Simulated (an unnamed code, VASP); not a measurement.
# Cross-check of Al12P28SO87 (glassy 30Al2O3-70P2O5 (mol %)) between VASP and the unnamed code, part 2 of 2

One calculation is typed for both programs; each brings its own data sets. How far apart do they land? Of the first pair: The structure shown is the start of the unnamed-code relaxation below; VASP solves that cell, so the two are compared at the walk's first step.

VASP 6.6.1 and the unnamed code.

So far. Step 3 (VASP: single point, PBE, start cell, pair 1): The run ends at a pressure of 1.53 GPa, with forces up to 27 eV/Å.

## 6. VASP: single point, PBE, relaxed atoms in a fixed cell, pair 2

Level of this step: PBE, zero-moment start; plane waves and PAW (Al, P, O, S) (VASP).

The same cell, functional, mesh and smearing now go to VASP, with its own data sets.

The input, INCAR:

```
SYSTEM = Al12P28SO87
PREC = Accurate
ENCUT = 520
EDIFF = 1E-06
NELM = 200
ISMEAR = -1
SIGMA = 0.025
LREAL = Auto
ALGO = Normal
GGA = PE
NBANDS = 448
ISPIN = 2
MAGMOM = 0 -0 0 0 -0 -0 -0 0 0 -0 -0 -0 0 0 0 0 0 -0 -0 0 -0 0 0 0 0 -0 0 0 0 -0 0 0 -0 -0 -0 0 -0 0 0 0 0 -0 -0 -0 -0 -0 -0 0 0 0 -0 -0 -0 0 -0 0 -0 0 -0 0 0 0 -0 0 0 -0 -0 -0 -0 0 -0 0 0 0 -0 0 0 -0 0 -0 -0 0 -0 -0 0 0 0 -0 0 0 -0 -0 -0 -0 -0 0 0 -0 -0 0 -0 0 0 -0 0 -0 0 0 0 -0 -0 0 0 0 -0 -0 -0 -0 0 0 -0 0 -0 -0 -0 0 0 0
LORBIT = 11
LWAVE = .FALSE.
LCHARG = .FALSE.
ISIF = 2
LASPH = .TRUE.
GGA_COMPAT = .FALSE.
NCORE = 4
```

The input, POSCAR:

```
Al12P28SO87
1.0
   11.9245600000      0.0000000000      0.0000000000
    0.0000000000     11.9245600000      0.0000000000
    0.0000000000      0.0000000000     11.9245600000
Al P O S
12 28 87 1
Direct
    0.4085600000      0.0338100000      0.0416400000
    0.4893100000      0.1659700000      0.3333600000
[... 2 atom lines left out ...]
    0.8715200000      0.2740600000      0.2913000000
[... 7 atom lines left out ...]
    0.3536400000      0.9362000000      0.3878000000
[... 1 atom line left out ...]
    0.5309900000      0.3375700000      0.5299200000
[... 1 atom line left out ...]
    0.9508500000      0.1788600000      0.0689800000
[... 1 atom line left out ...]
    0.7649300000      0.5012600000      0.3895100000
    0.2602100000      0.2596100000      0.2247000000
[... 1 atom line left out ...]
    0.6257600000      0.4580500000      0.0607100000
[... 1 atom line left out ...]
    0.6542800000      0.0632700000      0.1210500000
[... 1 atom line left out ...]
    0.3237600000      0.2604700000      0.9759100000
    0.6959900000      0.8542300000      0.3995800000
[... 3 atom lines left out ...]
    0.8492300000      0.0521200000      0.4560200000
[... 1 atom line left out ...]
    0.4978200000      0.5251300000      0.3717900000
[... 4 atom lines left out ...]
    0.7682000000      0.1150900000      0.9065500000
[... 3 atom lines left out ...]
    0.7767800000      0.7905100000      0.3199200000
[... 2 atom lines left out ...]
    0.7433000000      0.9794500000      0.4152100000
[... 2 atom lines left out ...]
    0.4335400000      0.9392700000      0.9251700000
[... 1 atom line left out ...]
    0.4598600000      0.0613000000      0.5717400000
[... 1 atom line left out ...]
    0.8820400000      0.1120700000      0.9729900000
    0.5352000000      0.0139100000      0.1151800000
[... 1 atom line left out ...]
    0.5791400000      0.8526100000      0.3647700000
[... 1 atom line left out ...]
    0.8234200000      0.0872900000      0.5775900000
[... 2 atom lines left out ...]
    0.4187700000      0.1775500000      0.9958800000
[... 5 atom lines left out ...]
    0.0147900000      0.0880900000      0.1276800000
[... 2 atom lines left out ...]
    0.5574600000      0.2469900000      0.4421800000
    0.1794700000      0.1640200000      0.2404300000
    0.3781700000      0.2369300000      0.2672700000
[... 4 atom lines left out ...]
    0.6386700000      0.5302600000      0.3882400000
    0.3455500000      0.8540200000      0.2827300000
    0.7207100000      0.4689700000      0.1391800000
[... 8 atom lines left out ...]
    0.2670300000      0.2924900000      0.0933000000
[... 1 atom line left out ...]
    0.7892100000      0.3815600000      0.3542300000
[... 3 atom lines left out ...]
    0.8617900000      0.1520900000      0.3795000000
[... 4 atom lines left out ...]
    0.4396500000      0.0232500000      0.3574800000
[... 3 atom lines left out ...]
    0.6387800000      0.3809600000      0.5886600000
[... 1 atom line left out ...]
    0.2865100000      0.0177400000      0.1138600000
[... 1 atom line left out ...]
    0.6707300000      0.1305500000      0.9931800000
[... 1 atom line left out ...]
    0.8669700000      0.2379500000      0.1463100000
[... 4 atom lines left out ...]
    0.4649300000      0.4343000000      0.4760600000
[... 2 atom lines left out ...]
    0.5394000000      0.3715300000      0.0503000000
    0.7494900000      0.9856500000      0.1360100000
[... 1 atom line left out ...]
    0.6252000000      0.8462800000      0.9436900000
[... 2 atom lines left out ...]
    0.4732800000      0.4670700000      0.2658700000
[... 5 atom lines left out ...]
    0.6435800000      0.1941600000      0.2306000000
```

The input, KPOINTS:

```
Automatic mesh
0
Gamma
1 1 1
0 0 0
```

Potentials, in the order of the species: Al, P, O and S (PBE family, release 64).

Started as:

```bash
mpirun -np 16 vasp_gam
```

What it wrote:

```text
[... set-up lines as in an earlier step ...]
 entering main loop
       N       E                     dE             d eps       ncg     rms          rms(c)
DAV:   1     0.658400248493E+04    0.65840E+04   -0.42487E+05  1840   0.155E+03
DAV:   2    -0.486097313909E+03   -0.70701E+04   -0.68534E+04  2184   0.380E+02
DAV:   3    -0.103563281000E+04   -0.54954E+03   -0.54538E+03  2128   0.113E+02
DAV:   4    -0.104739230708E+04   -0.11759E+02   -0.11692E+02  2232   0.174E+01
[...]
DAV:  18    -0.914065137175E+03    0.30192E-05   -0.98777E-05  2240   0.277E-02    0.123E-02
DAV:  19    -0.914065139590E+03   -0.24152E-05   -0.29990E-05  2064   0.955E-03    0.159E-02
DAV:  20    -0.914065139324E+03    0.26658E-06   -0.72224E-07  1360   0.172E-03
   1 F= -.91406514E+03 E0= -.91406514E+03  d E =-.142431E-11  mag=    -0.0000
```

Hardware: 16 MPI ranks of AMD EPYC 7R43 (Zen 3), shared host.

OUTCAR, selected parts (step 6):

```text
  Total       -7.0842172      6.4440105    -17.2291482     -8.9324818     -4.2297087      8.7462127
  in kB       -6.6938405      6.0889125    -16.2797338     -8.4402563     -3.9966301      8.2642515
  external PRESSURE =      -5.6282206 kB  Pullay stress =       0.0000000 kB

 POSITION                                       TOTAL-FORCE (eV/Angst)
[...]
15        0.901   1.481   0.000   2.382
   16        0.901   1.445   0.000   2.346
   17        0.900   1.502   0.000   2.403
   18        0.900   1.465   0.000   2.366
   19        0.889   1.472   0.000   2.361
   20        0.893   1.472   0.000   2.365
   21        0.911   1.499   0.000   2.410
   22        0.931   1.476   0.000   2.408
   23        0.908   1.485   0.000   2.393
   24        0.935   1.453   0.000   2.388
   25        0.897   1.478   0.000   2.375
   26        0.901   1.477   0.000   2.378
   27        0.901   1.466   0.000   2.367
   28        0.894   1.487   0.000   2.380
[...]
--------------------------------------------------
tot        166.208 364.930   0.000 531.137

 magnetization (x)
# of ion       s       p       d       tot
------------------------------------------
    1       -0.000  -0.000   0.000  -0.000
    2        0.000   0.000   0.000   0.000
    3       -0.000  -0.000   0.000  -0.000
    4        0.000   0.000   0.000   0.000
    5        0.000   0.000   0.000   0.000
    6       -0.000  -0.000   0.000  -0.000
    7       -0.000   0.000   0.000   0.000
    8        0.000   0.000   0.000   0.000
    9        0.000   0.000   0.000   0.000
   10        0.000   0.000   0.000   0.000
   11        0.000   0.000   0.000   0.000
   12        0.000   0.000   0.000   0.000
   13        0.000  -0.000   0.000  -0.000
[...]
--------------------------------------------------
tot         -0.000  -0.000   0.000  -0.000

[... 2 parts as in an earlier step ...]

[... 1 further part left out ...]
[key lines of the parts left out:]
E-fermi :   2.8249
```

The run ends at a pressure of -0.56 GPa, with forces up to 0.13 eV/Å.

## 7. Side by side

Both answers:

```
              quantity  unnamed  VASP  difference
gap on the k mesh (eV)   2.499  2.425      +0.075
```

Forces on 7 of the 128 atoms, those with the largest forces and the largest differences (eV/Å; atoms numbered as in POSCAR):

```
atom         unnamed x, y, z            VASP x, y, z
 P18   -0.001, 0.012, -0.004   -0.057, 0.002, -0.099
 O47     0.000, 0.014, 0.003   -0.016, 0.058, -0.093
 O66     0.000, 0.006, 0.001   -0.033, 0.110, -0.060
 O71    -0.009, 0.003, 0.002   -0.112, 0.003, -0.027
 O82    0.001, 0.006, -0.002  -0.015, -0.061, -0.096
O110  -0.015, -0.004, -0.002   -0.057, 0.032, -0.091
O119   -0.006, 0.003, -0.011  -0.106, -0.013, -0.055
```

The forces differ by 43 meV/Å r.m.s., where the r.m.s. force is 0.008 eV/Å in the unnamed code and 0.044 eV/Å in VASP: the atoms lie near their places of rest in the unnamed code, so a percentage would say little (all taken over all components). A gap on the mesh is an upper bound, since the band edges may lie between its points.

## 8. Results

| Quantity | Value |
| --- | --- |
| r.m.s. force difference (single point, PBE, start cell, pair 1) | 3.6 % of the r.m.s. force |
| r.m.s. force difference (single point, PBE, relaxed atoms in a fixed cell, pair 2) | 43 meV/Å |
| difference in gap on the k mesh (single point, PBE, relaxed atoms in a fixed cell, pair 2) | 0.075 eV |

In words: The r.m.s. force difference is 43 meV/Å (single point, PBE, relaxed atoms in a fixed cell, pair 2), beyond the 12 meV/Å picked in this series as the mark of a large difference. What causes the difference of the single point, PBE, start cell, pair 1 pair stays open here. What causes the difference of the single point, PBE, relaxed atoms in a fixed cell, pair 2 pair stays open here. How closely two codes agree says nothing of how well the functional describes the real material.

[Lines on the potential files, build, host, timing and source positions are cut from VASP's logs without a mark.]

[Logs are printed without paths, hosts, clocks, repeated set-up lines and the standing remarks that a program may print on its own settings, such as how far it seeks lower states.]

[Hosts, paths, dates, database ids (printed as entryN), source tags and the programs' standing remarks are cut or masked in the printed files.]

[VASP runs that did not converge can be left out without a line of their own.]
